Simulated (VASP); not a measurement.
Method: PBE GGA with D3 dispersion (zero damping), VASP's PBE PAW potentials (set 64) (plane waves; VASP 6.6.1).

A VASP calculation is set up with these files.

**POSCAR**
```
HfC
1.0
  0.0000000000   2.3103674817   2.3103674817
  2.3103674817   0.0000000000   2.3103674817
  2.3103674817   2.3103674817   0.0000000000
Hf C
1 1
Cartesian
  0.0000000000   0.0000000000   0.0000000000
  2.3103674817   2.3103674817   2.3103674817
```

### KPOINTS
```
k-points along high-symmetry lines
15
Line-mode
Reciprocal
  0.000000   0.000000   0.000000 ! GAMMA
  0.500000   0.000000   0.500000 ! X

  0.500000   0.000000   0.500000 ! X
  0.625000   0.250000   0.625000 ! U

  0.375000   0.375000   0.750000 ! K
  0.000000   0.000000   0.000000 ! GAMMA

  0.000000   0.000000   0.000000 ! GAMMA
  0.500000   0.500000   0.500000 ! L

  0.500000   0.500000   0.500000 ! L
  0.500000   0.250000   0.750000 ! W

  0.500000   0.250000   0.750000 ! W
  0.500000   0.000000   0.500000 ! X
```

**INCAR**
```
LCHARG  =  .FALSE.
EDIFF  =  1E-7   ! SCF stop (eV)
SIGMA  =  0.05   ! width (eV)
ENCUT  =  520
PREC  =  Accurate
LWAVE  =  .FALSE.
LREAL  =  .FALSE.
SYSTEM  =  HfC
ISMEAR  =  0   ! Gaussian
IVDW  =  11   ! D3, zero damping
LORBIT  =  11
LMAXMIX  =  6   ! l cut-off of mixed one-centre charges
LASPH  =  .TRUE.   ! aspherical one-centre terms
ALGO  =  Normal   ! blocked Davidson
GGA  =  PE
NELM  =  100   ! most electronic steps
ICHARG  =  11   ! fixed density
```

POTCAR, in this order: Hf_pv C (PBE.64 set). Program: vasp_std. Read from the step before: CHGCAR.

The run wrote:

### OSZICAR
```
       N       E                     dE             d eps       ncg     rms          rms(c)
DAV:   1     0.255144764950E+02    0.25514E+02   -0.78258E+03  1988   0.121E+03
DAV:   2    -0.163937997105E+02   -0.41908E+02   -0.39332E+02  2567   0.212E+02
DAV:   3    -0.179991121213E+02   -0.16053E+01   -0.15574E+01  2519   0.298E+01
DAV:   4    -0.180210285290E+02   -0.21916E-01   -0.21881E-01  2388   0.347E+00
DAV:   5    -0.180213668934E+02   -0.33836E-03   -0.33830E-03  2599   0.338E-01
DAV:   6    -0.180213752278E+02   -0.83343E-05   -0.83337E-05  2518   0.410E-02
DAV:   7    -0.180213755041E+02   -0.27637E-06   -0.27733E-06  2568   0.579E-03
DAV:   8    -0.180213755145E+02   -0.10338E-07   -0.92018E-08  1858   0.874E-04
   1 F= -.18583264E+02 E0= -.18582884E+02  d E =-.761534E-03
```

### OUTCAR
```
 val. band max:        6.4159255110   @ k =   0.5625   0.1250   0.5625

 cond. band min:       6.4780181515   @ k =   0.0714   0.0714   0.0714



 k-point     1 :       0.0000    0.0000    0.0000
  band No.  band energies     occupation
      1     -23.3798      2.00000
      2     -23.3798      2.00000
      3     -23.3798      2.00000
      4      -6.3046      2.00000
      5       7.1112      0.00000
      6       7.1112      0.00000
      7       7.1112      0.00000
      8       7.4971      0.00000
      9       7.4971      0.00000
     10       7.4971      0.00000
     11       9.5501      0.00000

 k-point     2 :       0.0357    0.0000    0.0357
  band No.  band energies     occupation
      1     -23.3890      2.00000
      2     -23.3829      2.00000
      3     -23.3829      2.00000
      4      -6.2603      2.00000
      5       6.6919      0.00000
      6       6.8330      0.00000
      7       6.8330      0.00000
      8       7.4315      0.00000
      9       7.8393      0.00000
     10       7.8393      0.00000
     11       9.5703      0.00000

 k-point     3 :       0.0714    0.0000    0.0714
  band No.  band energies     occupation
      1     -23.4160      2.00000
      2     -23.3922      2.00000
      3     -23.3922      2.00000
      4      -6.1303      2.00000
      5       5.8595      2.00000
      6       6.4862      0.12726
      7       6.4862      0.12726
      8       7.2457      0.00000
      9       8.3752      0.00000
     10       8.3752      0.00000
     11       9.6305      0.00000

 k-point     4 :       0.1071    0.0000    0.1071
  band No.  band energies     occupation
      1     -23.4589      2.00000
      2     -23.4071      2.00000
      3     -23.4071      2.00000
      4      -5.9232      2.00000
      5       4.9718      2.00000
      6       6.1964      2.00000
      7       6.1964      2.00000
      8       6.9678      0.00000
      9       8.9721      0.00000
     10       8.9721      0.00000
...
```

The density is held fixed in this step, so its total energy and stress have no physical meaning. Unless said otherwise, spin-orbit coupling is left out, though it shifts the bands of the heavy elements here.

The compound is HfC in the rock salt structure. It was relaxed first. It is a metal at this level: the number of filled bands changes from k-point to k-point. The printed valence band maximum and conduction band minimum are therefore only sampled levels on either side of the Fermi level, not the edges of a gap. The Fermi level and occupations here come from the points of the path alone, not from a uniform mesh.
